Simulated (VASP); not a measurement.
# BaTe (I4/mmm) in VASP: notebook

Aim: see how the results for BaTe move with the level of theory and the settings. Levels: PBE, HSE06, r2SCAN. Tasks: single point.

Everything below comes from runs of VASP 6.6.1. Logs are shortened: lines on timing, memory, paths and dates and some standing lists are left out, and cuts for length are marked.

## 1. The cell of the first run

Symmetry: I4/mmm, No. 139, tetragonal system. The conventional cell has a = 5.208 Å, b = 5.208 Å, c = 6.985 Å, α = 90.00°, β = 90.00°, γ = 90.00°. Ba (site symmetry 4/mmm) has 6 Te at 3.49 to 3.68 Å as nearest neighbours. Te (site symmetry 4/mmm) is surrounded by 6 Ba at 3.49 to 3.68 Å.

The cell was built by a generator and needn't be a form met in nature.

## 2. Single point, PBE (epitaxial_xy strain +4.2%)

Input file INCAR:

```
ALGO = Fast
EDIFF = 1E-6
ENCUT = 520
GGA = PE
ISIF = 2
ISMEAR = -1
LASPH = True
LCHARG = True
LELF = True
LREAL = False
LVHAR = True
LWAVE = False
NBANDS = 15
NELM = 100
PREC = Accurate
SIGMA = 0.02
```

Input file KPOINTS:

```
k-points
0
Gamma
  6 6 6
```

Input file POSCAR:

```
BaTe
1.0
    0.0000000000      3.6825132750      3.4927136154
    3.6825132750      0.0000000000      3.4927136154
    3.6825132750      3.6825132750      0.0000000000
Ba Te
1 1
Direct
    0.0000000000      0.0000000000      0.0000000000
    0.5000000000      0.5000000000      0.5000000000
```

Potentials or basis: VASP PAW PBE potentials, release 64 (Ba_sv, Te).

Run with:

```console
$ cat potpaw_PBE.64/Ba_sv/POTCAR potpaw_PBE.64/Te/POTCAR > POTCAR
$ mpirun -np 1 vasp_std > vasp.out
```

OUTCAR:

```text
EDIFF = 1E-6
   ENCUT = 520
   GGA = PE
   ISIF = 2
   ISMEAR = -1
   LASPH = True
   LREAL = False
   NELM = 100
   PREC = Accurate

 ion  position               nearest neighbor table
   1  0.000  0.000  0.000-   2 3.49   2 3.49   2 3.68   2 3.68   2 3.68   2 3.68
   2  0.500  0.500  0.500-   1 3.49   1 3.49   1 3.68   1 3.68   1 3.68   1 3.68

  LATTYP: Found a body centered tetragonal cell.
 ALAT       =     5.2078602171
 C/A-ratio  =     1.3413238719

  Lattice vectors:

 A1 = (   0.0000000000,  -3.6825132750,  -3.4927136154)
 A2 = (   0.0000000000,   3.6825132750,  -3.4927136154)
 A3 = (   3.6825132750,   0.0000000000,   3.4927136154)

Analysis of symmetry for initial positions (statically):
=====================================================================
 Subroutine PRICEL returns:
 Original cell was already a primitive cell.

 Routine SETGRP: Setting up the symmetry group for a
 body centered tetragonal supercell.

 Subroutine GETGRP returns: Found 16 space group operations
 (whereof 16 operations were pure point group operations)
 out of a pool of 16 trial point group operations.

The static configuration has the point symmetry D_4h.

Analysis of symmetry for dynamics (positions and initial velocities):
=====================================================================
 Subroutine PRICEL returns:
 Original cell was already a primitive cell.

 Routine SETGRP: Setting up the symmetry group for a
 body centered tetragonal supercell.

 Subroutine GETGRP returns: Found 16 space group operations
 (whereof 16 operations were pure point group operations)
 out of a pool of 16 trial point group operations.

The dynamic configuration has the point symmetry D_4h.

 Subroutine INISYM returns: Found 16 space group operations
 (whereof 16 operations are pure point group operations),
 and found     1 'primitive' translations

----------------------------------------------------------------------------------------

                                     Primitive cell

  volume of cell :      94.7287

  direct lattice vectors                    reciprocal lattice vectors
     0.000000000  3.682513275  3.492713615    -0.135776836  0.135776836  0.143155167
     3.682513275  0.000000000  3.492713615     0.135776836 -0.135776836  0.143155167
     3.682513275  3.682513275  0.000000000     0.135776836  0.135776836 -0.143155167

  length of vectors
     5.075426329  5.075426329  5.207860217     0.239508037  0.239508037  0.239508037

  position of ions in fractional coordinates (direct lattice)
     0.000000000  0.000000000  0.000000000
     0.500000000  0.500000000  0.500000000

  ion indices of the primitive-cell ions
   primitive index   ion index
                 1           1
                 2           2

----------------------------------------------------------------------------------------

 KPOINTS: k-points

Automatic generation of k-mesh.
 Grid dimensions read from file:
 generate k-points for:    6    6    6

 Generating k-lattice:

  Cartesian coordinates                     Fractional coordinates (reciprocal lattice)
    -0.022629473  0.022629473  0.023859194     0.166666667  0.000000000  0.000000000
     0.022629473 -0.022629473  0.023859194     0.000000000  0.166666667  0.000000000
     0.022629473  0.022629473 -0.023859194     0.000000000  0.000000000  0.166666667

  Length of vectors
     0.039918006  0.039918006  0.039918006

  Shift w.r.t. Gamma in fractional coordinates (k-lattice)
     0.000000000  0.000000000  0.000000000

 Subroutine IBZKPT returns following result:
 ===========================================

 Found     30 irreducible k-points:

 Following reciprocal coordinates:
            Coordinates               Weight
  0.000000  0.000000  0.000000      1.000000
  0.166667  0.000000  0.000000      8.000000
  0.333333  0.000000  0.000000      8.000000
  0.500000  0.000000  0.000000      4.000000
  0.166667  0.166667  0.000000      2.000000
  0.333333  0.166667  0.000000      8.000000
[... 16 lines left out ...]
  0.333333  0.000000  0.333333      4.000000
  0.500000  0.000000  0.333333     16.000000
 [... further k-points ...]
   k-points           NKPTS =     30   k-points in BZ     NKDIM =     30   number of bands    NBANDS=     15
   number of dos      NEDOS =    301   number of ions     NIONS =      2
   total plane-waves  NPLWV =  64000
   dimension x,y,z NGX =    40 NGY =   40 NGZ =   40
   dimension x,y,z NGXF=    80 NGYF=   80 NGZF=   80
   ions per type =               1   1
   NGX,Y,Z   is equivalent  to a cutoff of  13.10, 13.10, 12.77 a.u.
   NGXF,Y,Z  is equivalent  to a cutoff of  26.20, 26.20, 25.54 a.u.
 SYSTEM =  unknown system
   PREC   = accura    normal or accurate (medium, high low for compatibility)
   ISTART =      0    job   : 0-new  1-cont  2-samecut
   ICHARG =      2    charge: 1-file 2-atom 10-const
   ISPIN  =      1    spin polarized calculation?
   LNONCOLLINEAR =      F non collinear calculations
   LSORBIT =      F    spin-orbit coupling
   LASPH  =      T    aspherical Exc in radial PAW
   ENCUT  =  520.0 eV  38.22 Ry    6.18 a.u.   9.44  9.44  9.68*2*pi/ulx,y,z
   NELM   =    100;   NELMIN=  2; NELMDL= -5     # of ELM steps
   EDIFF  = 0.1E-05   stopping-criterion for ELM
   LREAL  =      F    real-space projection
   EDIFFG = 0.1E-04   stopping-criterion for IOM
   NSW    =      0    number of steps for IOM
   IBRION =     -1    ionic relax: 0-MD 1-quasi-New 2-CG
   NFREE  =      0    steps in history (QN), initial steepest desc. (CG)
   ISIF   =      2    stress and relaxation
   ISYM   =      2    0-nonsym 1-usesym 2-fastsym
   POTIM  = 0.5000    time-step for ionic-motion
   TEBEG  =    0.0;   TEEND  =   0.0 temperature during run
   PSTRESS=    0.0 pullay stress
   NELECT =      16.0000    total number of electrons
   NUPDOWN=      -1.0000    fix difference up-down
   EMIN   =  10.00;   EMAX   =-10.00  energy-range for DOS
   EFERMI =   0.00;   METHOD = LEGACY
   ISMEAR =    -1;   SIGMA  =   0.02  broadening in eV -4-tet -1-fermi 0-gaus
   EFERMI_NEDOS =   21; number of points for ismear=-14 and -15
   IALGO  =     68    algorithm
   IMIX   =      4    mixing-type and parameters
     AMIX     =   0.40;   BMIX     =  1.00
     AMIX_MAG =   1.60;   BMIX_MAG =  1.00
  volume/ion in A,a.u.               =      47.36       319.63
  Fermi-wavevector in a.u.,A,eV,Ry     =   0.904942  1.710093 11.142094  0.818921
  Thomas-Fermi vector in A             =   2.028450
   LORBIT       =      0    0 simple, 1 ext, 2 COOP (PROOUT), +10 PAW based schemes
   GGA     = PE    functional components
   LHFCALC =     F    Hartree Fock is set to
   AEXX    =    0.0000 exact exchange contribution
   IVDW    =     0    specifies the selected vdW correction
   LEPSILON=     F    determine dielectric tensor
   LRPA    =     F    only Hartree local field effects (RPA)
 non-spin polarized calculation
 RMM-DIIS sequential band-by-band and
  energy-cutoff  :      520.00
  volume of cell :       94.73
 maximum number of plane-waves:      2576
 NGX is ok and might be reduce to    40
   NGX = 19   NGY = 19   NGZ = 19

 number of electron      16.0000000 magnetization

 Free energy of the ion-electron system (eV)
  ---------------------------------------------------
  ext. energy  EPLUGINS =         0.00000000
  ---------------------------------------------------
  free energy    TOTEN  =        -8.57619486 eV

  energy without entropy =       -8.57619486  energy(sigma->0) =       -8.57619486

 E-fermi :   2.1497     XC(G=0):  -7.8502

 val. band max:        1.7526055758   @ k =   0.0000   0.0000   0.0000
 cond. band min:       3.3930977286   @ k =   0.5000   0.5000   0.0000
 fundamental gap:      1.6404921527
 Fermi energy:         2.1496784077

 k-point     1 :       0.0000    0.0000    0.0000
  band No.  band energies     occupation
      1     -25.6017      2.00000
      2     -10.7336      2.00000
      3     -10.7336      2.00000
      4     -10.7277      2.00000
      5      -7.6555      2.00000
      6       1.6586      2.00000
      7       1.6586      2.00000
      8       1.7526      2.00000
      9       4.1576      0.00000
     10       4.5583      0.00000
     11       4.5583      0.00000
     12       4.8536      0.00000
     13       5.0705      0.00000
     14       5.3653      0.00000
     15       8.6565      0.00000

 k-point     2 :       0.1667    0.0000    0.0000
  band No.  band energies     occupation
      1     -25.5998      2.00000
      2     -10.8021      2.00000
      3     -10.7380      2.00000
      4     -10.7305      2.00000
      5      -7.5250      2.00000
      6       0.9721      2.00000
      7       1.3613      2.00000
      8       1.3939      2.00000
      9       4.5891      0.00000
     10       4.8824      0.00000
     11       5.0196      0.00000
     12       5.2254      0.00000
     13       5.6853      0.00000
     14       6.0928      0.00000
     15       9.3577      0.00000

 k-point     3 :       0.3333    0.0000    0.0000
  band No.  band energies     occupation
      1     -25.5960      2.00000
      2     -10.9318      2.00000
      3     -10.7468      2.00000
      4     -10.7312      2.00000
      5      -7.2685      2.00000
      6       0.0608      2.00000
      7       0.9122      2.00000
      8       0.9233      2.00000
      9       5.0245      0.00000
     10       5.6981      0.00000
     11       5.7295      0.00000
     12       6.5126      0.00000
     13       7.0532      0.00000
     14       7.5308      0.00000
     15       9.1615      0.00000
[... 343 lines left out ...]
 k-point    23 :       0.3333    0.0000    0.3333
  band No.  band energies     occupation
      1     -25.5946      2.00000
      2     -10.8552      2.00000
      3     -10.7724      2.00000
      4     -10.7640      2.00000
      5      -7.4523      2.00000
      6       0.3366      2.00000
      7       1.3622      2.00000
      8       1.4199      2.00000
      9       3.6204      0.00000
     10       5.3947      0.00000
     11       5.9018      0.00000
     12       6.6009      0.00000
     13       6.6642      0.00000
     14       8.0224      0.00000
     15       8.9773      0.00000

 k-point    24 :       0.5000    0.0000    0.3333
  band No.  band energies     occupation
      1     -25.5927      2.00000
      2     -10.8715      2.00000
      3     -10.8034      2.00000
      4     -10.7688      2.00000
      5      -7.3983      2.00000
      6       0.4542      2.00000
      7       0.9530      2.00000
      8       1.1762      2.00000
      9       3.9280      0.00000
     10       6.1368      0.00000
     11       6.6092      0.00000
     12       6.7189      0.00000
     13       6.9058      0.00000
     14       7.0423      0.00000
     15       8.8441      0.00000

 [... further k-points ...]

------------------------ aborting loop because EDIFF is reached ----------------------------------------

  FORCE on cell =-STRESS in cart. coord.  units (eV):
  Direction    XX          YY          ZZ          XY          YZ          ZX
  --------------------------------------------------------------------------------------
  -------------------------------------------------------------------------------------
  Total       -1.2736406     -1.2736406      0.1850537      0.0000000     -0.0000000      0.0000000
  in kB      -21.5414963    -21.5414963      3.1298726      0.0000000     -0.0000000      0.0000000
  external PRESSURE =     -13.3177067 kB  Pullay stress =       0.0000000 kB

 VOLUME and BASIS-vectors are now :
 -----------------------------------------------------------------------------
  energy-cutoff  :      520.00
  volume of cell :       94.73
      direct lattice vectors                 reciprocal lattice vectors
     0.000000000  3.682513275  3.492713615    -0.135776836  0.135776836  0.143155167
     3.682513275  0.000000000  3.492713615     0.135776836 -0.135776836  0.143155167
     3.682513275  3.682513275  0.000000000     0.135776836  0.135776836 -0.143155167

 POSITION                                       TOTAL-FORCE (eV/Angst)
 -----------------------------------------------------------------------------------
      0.00000      0.00000      0.00000         0.000000     -0.000000      0.000000
      3.68251      3.68251      3.49271         0.000000      0.000000      0.000000
 -----------------------------------------------------------------------------------
    total drift:                                0.000000     -0.000000     -0.000000

  FREE ENERGIE OF THE ION-ELECTRON SYSTEM (eV)
  ---------------------------------------------------
  free  energy   TOTEN  =        -8.5761948629 eV

  energy  without entropy=       -8.5761948629  energy(sigma->0) =       -8.57619486
```

Wall time 46 s (1 thread of Intel Xeon Platinum 8488C (Sapphire Rapids), shared host); peak memory 0.26 GiB.

What came out:

```yaml
Free_energy: -8.5762 eV
Pressure: -1.3 GPa
Band_gap_on_the_k_mesh: 1.64 eV, indirect (least direct gap 2.02 eV)
```

Levels at points of the mesh, in eV from the valence-band top:
```tsv
k point	band 6	band 7	band 8	band 9	band 10	band 11
(0.00, 0.00, 0.00)	-0.09	-0.09	0.00	2.41	2.81	2.81
(0.50, 0.00, 0.00)	-2.05	-1.03	-1.00	3.97	4.43	4.58
(0.50, 0.50, 0.00)	-1.03	-0.52	-0.52	1.64	4.16	4.26
(0.50, 0.00, 0.50)	-1.20	-0.42	-0.37	1.65	3.95	4.40
```

Caveat: spin-orbit coupling is left out, which moves the levels of the heavy elements.

(Part 1 of 2 ends here.)
